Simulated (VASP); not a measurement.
Calculation: LDA (Ceperley-Alder, Perdew-Zunger), VASP's LDA PAW potentials (set 64) (plane waves; VASP 6.6.1).

VASP input:

INCAR:
```
# general
SYSTEM    =  C
PREC      =  Accurate
ENCUT     =  520   # plane-wave cut-off (eV)
LREAL     =  .FALSE.   # projection in real space or not
LASPH     =  .TRUE.

# electronic loop
EDIFF     =  1E-8   # SCF stop (eV)
NELM      =  100   # most electronic steps
ALGO      =  Normal   # blocked Davidson

# smearing
ISMEAR    =  0   # Gaussian
SIGMA     =  0.01   # width (eV)

# output
LWAVE     =  .FALSE.
LCHARG    =  .FALSE.

# other
LEPSILON  =  .TRUE.
```

KPOINTS:
```
Automatic mesh
0
Gamma
13 13 13
0 0 0
```

### POSCAR
```
C
1.0
  0.0000000000   1.7796264484   1.7796264484
  1.7796264484   0.0000000000   1.7796264484
  1.7796264484   1.7796264484   0.0000000000
C
2
Cartesian
  0.0000000000   0.0000000000   0.0000000000
  0.8898132242   0.8898132242   0.8898132242
```

POTCAR, in this order: C (LDA.64 set). Program: vasp_std.

What VASP printed:

OSZICAR:
```
...
 Linear response G [H, r] |phi>, progress :
  Direction:   2
       N       E                     dE             d eps       ncg     rms
RMM:   1    -0.358999277077E+02   -0.35900E+02   -0.56445E+01  2993   0.522E+01
RMM:   2    -0.329198214806E+02    0.29801E+01   -0.86810E-01  2132   0.974E+00
RMM:   3    -0.329270556634E+02   -0.72342E-02   -0.52832E-03  2284   0.738E-01
RMM:   4    -0.329271744084E+02   -0.11874E-03    0.85705E-06  2368   0.822E-02
RMM:   5    -0.329271827634E+02   -0.83550E-05    0.45660E-06  2348   0.900E-03
RMM:   6    -0.329271836677E+02   -0.90428E-06   -0.28843E-06  2363   0.116E-03
RMM:   7    -0.329271838330E+02   -0.16531E-06   -0.46643E-06  1838   0.171E-04
RMM:   8    -0.329271838200E+02    0.12989E-07   -0.45752E-06  1556   0.587E-05
RMM:   9    -0.329271838087E+02    0.11259E-07   -0.44627E-06  1511   0.505E-05
RMM:  10    -0.329271838103E+02   -0.15438E-08   -0.42741E-06  1374   0.494E-05
RMM:  11    -0.329271838032E+02    0.70771E-08   -0.56596E-06  1154   0.494E-05
RMM:  12    -0.329271838045E+02   -0.12913E-08   -0.48557E-06   876   0.495E-05
 Linear response G [H, r] |phi>, progress :
  Direction:   3
       N       E                     dE             d eps       ncg     rms
RMM:   1    -0.254184621078E+02   -0.25418E+02    0.19455E+01  2961   0.510E+01
RMM:   2    -0.223787039366E+02    0.30398E+01   -0.82772E-01  2095   0.103E+01
RMM:   3    -0.224156474859E+02   -0.36944E-01    0.92176E-03  2178   0.818E-01
RMM:   4    -0.224175743110E+02   -0.19268E-02    0.76257E-04  2280   0.107E-01
RMM:   5    -0.224176506925E+02   -0.76381E-04    0.23724E-04  2206   0.160E-02
RMM:   6    -0.224176715256E+02   -0.20833E-04    0.36597E-05  2145   0.259E-03
RMM:   7    -0.224176747259E+02   -0.32003E-05   -0.13699E-05  1679   0.512E-04
RMM:   8    -0.224176748727E+02   -0.14680E-06   -0.19434E-04  1386   0.107E-04
RMM:   9    -0.224176753672E+02   -0.49452E-06   -0.81078E-05  1279   0.509E-05
RMM:  10    -0.224176756087E+02   -0.24151E-06   -0.13060E-05  1080   0.386E-05
RMM:  11    -0.224176755759E+02    0.32756E-07    0.00000E+00   834   0.370E-05
RMM:  12    -0.224176755759E+02    0.35172E-12    0.00000E+00   550   0.370E-05
 Linear response to external field (no local field effect), progress :
  Direction:   1
       N       E                     dE             d eps       ncg     rms          rms(c)
RMM:   1    -0.182574700292E+00   -0.18257E+00   -0.67129E-01  2752   0.285E+00
RMM:   2    -0.187016269427E+00   -0.44416E-02   -0.15112E-03  2116   0.363E-01
RMM:   3    -0.187028821335E+00   -0.12552E-04   -0.10767E-05  2121   0.242E-02
RMM:   4    -0.187028919651E+00   -0.98316E-07   -0.92342E-08  2148   0.264E-03
RMM:   5    -0.187028920380E+00   -0.72932E-09   -0.91361E-10  1774   0.222E-04
 Linear response to external field (no local field effect), progress :
  Direction:   2
       N       E                     dE             d eps       ncg     rms          rms(c)
RMM:   1    -0.179546108070E+00   -0.17955E+00   -0.64354E-01  2744   0.288E+00
RMM:   2    -0.183866298033E+00   -0.43202E-02   -0.14194E-03  2118   0.364E-01
RMM:   3    -0.183877043654E+00   -0.10746E-04   -0.98622E-06  2125   0.233E-02
RMM:   4    -0.183877130483E+00   -0.86829E-07   -0.77200E-08  2146   0.245E-03
RMM:   5    -0.183877131068E+00   -0.58496E-09   -0.74840E-10  1762   0.203E-04
 Linear response to external field (no local field effect), progress :
  Direction:   3
       N       E                     dE             d eps       ncg     rms          rms(c)
RMM:   1    -0.914690793252E-01   -0.91469E-01   -0.32638E-01  2752   0.213E+00
RMM:   2    -0.939004593715E-01   -0.24314E-02   -0.72299E-04  2111   0.254E-01
RMM:   3    -0.939071543038E-01   -0.66949E-05   -0.63236E-06  2117   0.173E-02
RMM:   4    -0.939072252181E-01   -0.70914E-07   -0.59658E-08  2175   0.195E-03
RMM:   5    -0.939072258193E-01   -0.60119E-09   -0.83540E-10  1626   0.178E-04
 Linear response to external field, progress :
  Direction:   1
       N       E                     dE             d eps       ncg     rms          rms(c)
RMM:   1    -0.151204154669E+00   -0.15120E+00   -0.54715E-01  6440   0.262E+00
RMM:   2    -0.154927734310E+00   -0.37236E-02   -0.12149E-03  4941   0.327E-01    0.706E-01
RMM:   3    -0.152620665557E+00    0.23071E-02   -0.85888E-04  4894   0.271E-01    0.412E-01
RMM:   4    -0.157627431771E+00   -0.50068E-02   -0.12473E-03  4920   0.331E-01    0.323E-02
RMM:   5    -0.158011084587E+00   -0.38365E-03   -0.14449E-05  5007   0.355E-02    0.293E-03
RMM:   6    -0.158027738315E+00   -0.16654E-04   -0.94715E-08  5194   0.300E-03    0.148E-03
RMM:   7    -0.158030900030E+00   -0.31617E-05   -0.90209E-09  5189   0.102E-03    0.159E-04
RMM:   8    -0.158031777694E+00   -0.87766E-06   -0.30991E-10  4479   0.156E-04    0.298E-05
RMM:   9    -0.158031692877E+00    0.84817E-07    0.00000E+00  2533   0.309E-05    0.398E-06
 Linear response to external field, progress :
  Direction:   2
       N       E                     dE             d eps       ncg     rms          rms(c)
RMM:   1    -0.151180576458E+00   -0.15118E+00   -0.54691E-01  6453   0.262E+00
RMM:   2    -0.154927639693E+00   -0.37471E-02   -0.12199E-03  4941   0.327E-01    0.706E-01
RMM:   3    -0.152621778104E+00    0.23059E-02   -0.85926E-04  4894   0.271E-01    0.412E-01
RMM:   4    -0.157625083198E+00   -0.50033E-02   -0.12475E-03  4920   0.331E-01    0.323E-02
RMM:   5    -0.158009734218E+00   -0.38465E-03   -0.14439E-05  5007   0.355E-02    0.293E-03
RMM:   6    -0.158026557690E+00   -0.16823E-04   -0.94334E-08  5193   0.299E-03    0.148E-03
RMM:   7    -0.158029662240E+00   -0.31045E-05   -0.90018E-09  5194   0.102E-03    0.160E-04
RMM:   8    -0.158030553854E+00   -0.89161E-06   -0.30882E-10  4484   0.156E-04    0.298E-05
RMM:   9    -0.158030467254E+00    0.86600E-07    0.00000E+00  2549   0.310E-05    0.399E-06
 Linear response to external field, progress :
  Direction:   3
       N       E                     dE             d eps       ncg     rms          rms(c)
RMM:   1    -0.151205156693E+00   -0.15121E+00   -0.54716E-01  6454   0.262E+00
RMM:   2    -0.154927641141E+00   -0.37225E-02   -0.12187E-03  4941   0.327E-01    0.706E-01
RMM:   3    -0.152621780635E+00    0.23059E-02   -0.85920E-04  4894   0.271E-01    0.412E-01
RMM:   4    -0.157625119567E+00   -0.50033E-02   -0.12475E-03  4920   0.331E-01    0.323E-02
RMM:   5    -0.158009396039E+00   -0.38428E-03   -0.14441E-05  5007   0.355E-02    0.293E-03
RMM:   6    -0.158026217142E+00   -0.16821E-04   -0.94263E-08  5198   0.299E-03    0.148E-03
RMM:   7    -0.158029359814E+00   -0.31427E-05   -0.89949E-09  5189   0.102E-03    0.160E-04
RMM:   8    -0.158030246178E+00   -0.88636E-06   -0.30332E-10  4482   0.156E-04    0.298E-05
RMM:   9    -0.158030159934E+00    0.86244E-07    0.00000E+00  2557   0.310E-05    0.399E-06
```

OUTCAR:
```
------------------------ aborting loop because EDIFF is reached ----------------------------------------

 HEAD OF MICROSCOPIC STATIC DIELECTRIC TENSOR (INDEPENDENT PARTICLE, excluding Hartree and local field effects)
 ------------------------------------------------------
           5.974354     0.000000     0.000000
           0.000000     5.974354    -0.000000
          -0.000000    -0.000000     5.974354
 ------------------------------------------------------

 MACROSCOPIC STATIC DIELECTRIC TENSOR (including local field effects in DFT)
 ------------------------------------------------------
           5.795325     0.000000     0.000000
          -0.000000     5.795325     0.000000
          -0.000000    -0.000000     5.795325
 ------------------------------------------------------

 PIEZOELECTRIC TENSOR (including local field effects)  for field in x, y, z        (e  Angst)
          XX          YY          ZZ          XY          YZ          ZX
  --------------------------------------------------------------------------------
  x    -0.00000     0.00000    -0.00000     0.00000     0.00000     0.00000
  y     0.00000     0.00000     0.00000     0.00000     0.00000     0.00000
  z     0.00000     0.00000     0.00000    -0.00000     0.00000     0.00000

 PIEZOELECTRIC TENSOR (including local field effects)  for field in x, y, z        (C/m^2)
          XX          YY          ZZ          XY          YZ          ZX
  --------------------------------------------------------------------------------
  x    -0.00000     0.00000    -0.00000     0.00000     0.00000     0.00000
  y     0.00000     0.00000     0.00000     0.00000     0.00000     0.00000
  z     0.00000     0.00000     0.00000    -0.00000     0.00000     0.00000

 BORN EFFECTIVE CHARGES (including local field effects) (in |e|, cummulative output)
 ---------------------------------------------------------------------------------
 ion    1
    1     0.00000     0.00000     0.00000
    2     0.00000    -0.00000     0.00000
    3     0.00000     0.00000     0.00000
 ion    2
    1    -0.00000     0.00000     0.00000
    2     0.00000     0.00000     0.00000
    3     0.00000     0.00000    -0.00000
```
(Selected blocks of OUTCAR.)

The compound is C in the diamond structure. This cell is one point of a volume scan, at 1.02 of the reference volume.
